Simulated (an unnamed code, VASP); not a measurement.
# SnTeSe in two plane-wave programs, part 2 of 2

Wanted: the spread between two codes on one cell, functional and k mesh. The cell is taken from a series of runs on this material, whose earlier steps may have relaxed, scaled, displaced or heated it; both programs get it as it stands.

VASP 6.6.1 and the unnamed code.

So far: Set-up; VASP: zone-centre phonons, PBE.

## Step 3: unnamed code: zone-centre phonons, PBE

Level of this step: the unnamed code beside VASP: Kohn-Sham DFT, plane waves, PBE (unnamed code).

The unnamed code runs on its PAW soft_1 files.

The same cell, functional, mesh and smearing now go to the unnamed code, which takes its cutoff from its data sets.

File input.yaml:

```yaml
crystal:
  lattice:
    - [4.1123906471, 0.0, 0.0]
    - [-2.0561953235, 3.5614347707, 0.0]
    - [0.0, 0.0, 30.0]
  atoms:
    - { symbol: Sn, position: [0.0, 0.0, 0.3349077487] }
    - { symbol: Se, position: [0.3333333333, 0.6666666667, 0.38597056] }
    - { symbol: Te, position: [0.6666666667, 0.3333333333, 0.2757883578] }
  periodic: [true, true, false]
kpoints:
  mp_grid: { grid: [12, 12, 1] }
hamiltonian:
  xc: pbe
  pseudopotentials: { kind: paw, paw: { folder: soft_1 } }
scf:
  occupations: { method: methfessel_paxton, width: 0.2 }
output:
  eigenvalues: true
phonons:
  method: dfpt
```

Command:

```
$ dft run input.yaml --threads 8 --pin off --max-ram 16384MiB --backend cpu --events-out ev --progress --plain --runs-dir out
```

Numbers of over 12 decimals in the logs are rounded to 6 here.

Log:

```text
Engine: dft, x86_64-unknown-linux-gnu
Pseudopotentials: kind: paw
Pseudopotential: Sn, paw, valence charge 14, recommended cutoff 420 eV (normal), soft_1/Sn.paw
Pseudopotential: Se, paw, valence charge 16, recommended cutoff 420 eV (normal), soft_1/Se.paw
Pseudopotential: Te, paw, valence charge 16, recommended cutoff 420 eV (normal), soft_1/Te.paw
Functional definition: PBE
  parameter kappa = 0.804
  parameter beta = 0.066725
  exchange = pbe_x(kappa = kappa, mu = beta*pi^2/3)
  correlation = pbe_c(beta = beta)
Crystal: 3 atoms, lattice volume = 439.380 Å³
Basis set: ecut = 420 eV, 8477 PW (Γ), exchange–correlation on 60×60×432 points (8 copies of the dense FFT grid, shifted against one another)
Bands: 28, of which v1, the nominal top of the filled ones, is band 23 counted from 1 (22 counted from 0)
Symmetry: 6 space group operations
k-points: 43 of 144 (irreducible under 2 space group operations, time reversal used)
Non-local potential: Sn, projectors of the file, l = 0: 2, l = 1: 2, l = 2: 2, l = 3: 1
Non-local potential: Se, projectors of the file, l = 0: 2, l = 1: 2, l = 2: 3, l = 3: 1
Non-local potential: Te, projectors of the file, l = 0: 2, l = 1: 2, l = 2: 2, l = 3: 1
PAW form: soft (Blöchl's): semilocal exchange-correlation on the pseudo side does not see the compensation charge
PAW one-centre angular grid: Sn, 590 points (default); XC on 64 Gauss nodes
PAW one-centre angular grid: Se, 590 points (default); XC on 64 Gauss nodes
PAW one-centre angular grid: Te, 590 points (default); XC on 64 Gauss nodes
Initial density: superposition of atomic densities (neutral atoms: chi_scale 0, normalization atom)
Initial wavefunctions: pseudopotential atomic-orbital guess
Functional: x = pbe(κ = 0.804, μ = 0.219515), c = pbe(β = 0.066725)
iter 1 solved again at ethr=2.16e-3 eV; its pass at ethr=3.10e-3 eV (dr2=9.94e-1 eV) is discarded
SCF iter   1: F=—  HF=-18474.129931 eV  |F-HF|=—  |Δ(HF+E_count)|=         —  Δρ=1.11e-2  dr2=1.00e0  ethr=2.16e-3  ⟨swp⟩=1.2  Hψ=9341  notcnv=0
preconditioner: auto → LDOS  [metal: Δε(μ)=0.117 eV  Ē_g=8.850 eV  σ=0.200 eV  W_gap=0.47  n_scr=58 (ndim 8)  ℏωp=7.1 eV  f_vac=0.757  D(μ)=0.51/eV (n_scr^D=4)  β→1.0]
SCF iter   2: F=—  HF=-18474.343404 eV  |F-HF|=—  |Δ(HF+E_count)|=   2.13e-1  S|Δr|=    0.00e0  Δρ=1.10e-2  dr2=3.29e0  ethr=2.16e-3  ⟨swp⟩=4.3  Hψ=3100  notcnv=0  defer=11  recentre
SCF iter   3: F=—  HF=-18473.946149 eV  |F-HF|=—  |Δ(HF+E_count)|=   3.97e-1  S|Δr|=    0.00e0  Δρ=4.02e-3  dr2=2.94e-1  ethr=2.16e-3  ⟨swp⟩=4.5  Hψ=2686  notcnv=0  defer=16
SCF iter   4: F=—  HF=-18473.914732 eV  |F-HF|=—  |Δ(HF+E_count)|=   3.14e-2  S|Δr|=    0.00e0  Δρ=8.28e-4  dr2=3.76e-3  ethr=6.39e-4  ⟨swp⟩=2.1  Hψ=1641  notcnv=0  defer=16
SCF iter   5: F=—  HF=-18473.915328 eV  |F-HF|=—  |Δ(HF+E_count)|=   5.96e-4  S|Δr|=    0.00e0  Δρ=2.30e-4  dr2=4.20e-4  ethr=8.17e-6  ⟨swp⟩=3.3  Hψ=2534  notcnv=0  defer=16
SCF iter   6: F=—  HF=-18473.915355 eV  |F-HF|=—  |Δ(HF+E_count)|=   2.76e-5  S|Δr|=    0.00e0  Δρ=4.62e-5  dr2=1.80e-5  ethr=9.13e-7  ⟨swp⟩=3.0  Hψ=2152  notcnv=0  defer=16
SCF iter   7: F=—  HF=-18473.915360 eV  |F-HF|=—  |Δ(HF+E_count)|=   5.30e-6  S|Δr|=    0.00e0  Δρ=1.62e-5  dr2=2.64e-6  ethr=3.91e-8  ⟨swp⟩=3.5  Hψ=2369  notcnv=0  defer=16
SCF iter   8: F=—  HF=-18473.915408 eV  |F-HF|=—  |Δ(HF+E_count)|=   4.75e-5  S|Δr|=    0.00e0  Δρ=4.64e-6  dr2=1.04e-7  ethr=5.74e-9  ⟨swp⟩=3.0  Hψ=1971  notcnv=0  defer=16
SCF iter   9: F=—  HF=-18473.915408 eV  |F-HF|=—  |Δ(HF+E_count)|=   3.01e-7  S|Δr|=    0.00e0  Δρ=1.36e-6  dr2=7.77e-9  ethr=2.27e-10  ⟨swp⟩=3.3  Hψ=2538  notcnv=0  defer=16
SCF iter  10: F=—  HF=-18473.915408 eV  |F-HF|=—  |Δ(HF+E_count)|=   1.54e-8  S|Δr|=    0.00e0  Δρ=3.64e-7  dr2=5.78e-10  ethr=1.69e-11  ⟨swp⟩=3.3  Hψ=2469  notcnv=0  defer=16
SCF iter  11: F=—  HF=-18473.915408 eV  |F-HF|=—  |Δ(HF+E_count)|=   3.44e-9  S|Δr|=    0.00e0  Δρ=6.32e-8  dr2=1.57e-11  ethr=1.26e-12  ⟨swp⟩=2.8  Hψ=2379  notcnv=0  defer=16
SCF iter  12: F=-18473.915408 eV  HF=-18473.915408 eV  |F-HF|=1.49e-10  |Δ(HF+E_count)|=  6.98e-10  S|Δr|=    0.00e0  Δρ=1.83e-8  dr2=1.93e-12  ethr=1.00e-12  ⟨swp⟩=17.4  Hψ=8390  notcnv=0
SCF 1 converged in 12 iterations: F = -18473.915408 eV  dr2 = 1.93e-12
  greatest PAW one-centre occupation: 1.000 electrons in one spin orbital (limit 2), on the Se atom at site 1 (counted from 0), in its partial waves of l = 2
DFPT response loops at Γ: preconditioner auto → none (partly filled bands, converged f_vac=0.762); β = 0.50; Broyden in place of MSR1
SCF converged after 12 iterations
Stability not checked: this state was not tested for a lower state beside it, because cold or Methfessel-Paxton smearing, or corrected tetrahedra, fill the levels in a way that the test cannot read (fill_not_monotonic; see scf.lower_state_search)
Free energy (F): -18473.915408 eV
Harris-Foulkes:  -18473.915408 eV  (|F-HF|=1.49e-10)
Internal energy: -18473.916970 eV  (E = F + TS)
E sigma→0 (E₀):  -18473.915799 eV
Entropy (-TS):   0.001561 eV (0.520 meV/atom)
Fermi energy:    -5.485198 eV
Step filling:    the computed levels leave a gap of 0.0811 eV = 0.4 smearing widths at the electron count; against every level under it full and every level over it empty, smearing changes F+E_penalty+E_count by +0.726 meV and its σ→0 estimate by +0.336 meV
--- Per-component energies (eV) ---
  E_band       = -1376.970713
  E_kinetic    = 448.053671
  E_local      = -81556.964948  (includes V_loc(G=0)·N_el)
  E_nonlocal   = -143.453713
  E_hartree    = 40527.692822
  E_xc         = -330.968941
  E_vxc        = -269.313954  (∫ρ·V_xc dr)
  E_paw        = -11172.624026  (= ΣΔE_a)
  E_vpaw       = -910.677428  (= ΣTr[D̂ρ^β])
  E_aug_tail   = 0.000034  (compensation charges beyond the density's cutoff)
  E_ewald      = 33754.348131
  E_smearing   = 0.001561  (= −TS)
  E_closure    = 0.000000  (closes the sum)
  Σ components = -18473.915408   (vs F -18473.915408, Δ=0.00e0)
--- Band table (eV; the first three rows and the last of 43) ---
  k-point 0: bands = [... 19 lower, -6.6217, -6.6217, -5.5501, -5.5501, -4.9561, -3.0051, -1.9974, -1.9974, ... 1 higher]
  k-point 1: bands = [... 19 lower, -6.7569, -6.6300, -6.0143, -5.5624, -4.5740, -2.6574, -2.0175 (-2.0175°), -1.8539, ... 1 higher]
  k-point 2: bands = [... 19 lower, -7.0673, -6.8354, -6.5079, -5.6278, -4.2680, -2.5506, -1.5047 (-1.5047°), -1.3742, ... 1 higher]
  k-point 42: bands = [... 19 lower, -8.7635, -7.9955, -6.7902, -6.1384, -4.4067, -1.5769, -0.7708, -0.4511, ... 1 higher]
  ° read free of the cell's end (the report's vacuum.weakly_bound_levels)
--- Phonons (Γ-DFPT): 6 representative perturbations + reference, on 43 of 144 k-points (Σ response iterations 23) ---
  k mesh reduced under 2 symmetry operations, with k and −k counted as one. Each operation leaves every solved perturbation unchanged. A smaller set is not used because it would not reduce the number of displacements times k-points to solve
  ASR residual: 1.552e-4 → 0.000e0 eV/Å²; symmetrization residual: 3.296e-5 eV/Å²
  ASR residual per site (eV/Å²): 1.55e-4 3.03e-5 8.81e-5
  Γ frequencies (cm⁻¹): 0.00 0.00 0.00 76.36 76.36 105.57 105.57 131.24 201.23
  non-analytic LO–TO correction: not included (Born effective charges unavailable; polar crystals: no LO–TO splitting at Γ)
```

It took 41 s on 8 threads of AMD EPYC 7B13 (Zen 3), shared host; peak memory 2.4 GiB.

## Step 4: Side by side

Known differences besides the potentials themselves: the unnamed code cuts the interaction across the vacuum, VASP repeats the sheet without a dipole correction; the data sets hold 46 valence electrons in the unnamed code (on its PAW soft_1 files) and 26 in VASP; the cutoff is 420 eV in the unnamed code and 500 eV in VASP. Total energies have different zeros and are not compared.

The two programs side by side:

```
                  quantity  unnamed  VASP  difference
optical mode 1 to 2 (cm⁻¹)    76.4   76.2     +0.22 %
optical mode 3 to 4 (cm⁻¹)   105.6  106.3     -0.72 %
     optical mode 5 (cm⁻¹)   131.2  131.3     -0.03 %
     optical mode 6 (cm⁻¹)   201.2  201.9     -0.34 %
```

Modes are paired by rising frequency, not by their patterns, so a pair may set unlike modes beside each other; they are those without the splitting of longitudinal modes. Where the cell holds vacuum, a pressure given here is an average over it and none of the material.

## Step 5: Summary of results

```
r.m.s. difference of the optical zone-centre modes, each program's sorted by frequency (zone-centre phonons, PBE) : 0.54 cm⁻¹
difference in optical mode 3 to 4 (zone-centre phonons, PBE)                                                      : -0.7 %
```

**Reading.** The r.m.s. difference of the optical zone-centre modes, each program's sorted by frequency is 0.54 cm⁻¹ (zone-centre phonons, PBE). The data sets hold unlike numbers of valence electrons (46 in the unnamed code and 26 in VASP), so part of the differences may come from the potentials. Among the rows given in per cent, the largest difference of the zone-centre phonons, PBE pair is in optical mode 3 to 4, -0.7 %. How closely two codes agree says nothing of how well the functional describes the real material.

[Lines on the potential files, build, host, timing and source positions are cut from VASP's logs without a mark.]

[Logs are printed without paths, hosts, clocks, repeated set-up lines and the standing remarks that a program may print on its own settings, such as how far it seeks lower states.]

[Hosts, paths, dates, database ids (printed as entryN), source tags and the programs' standing remarks are cut or masked in the printed files.]

[VASP runs that did not converge can be left out without a line of their own.]
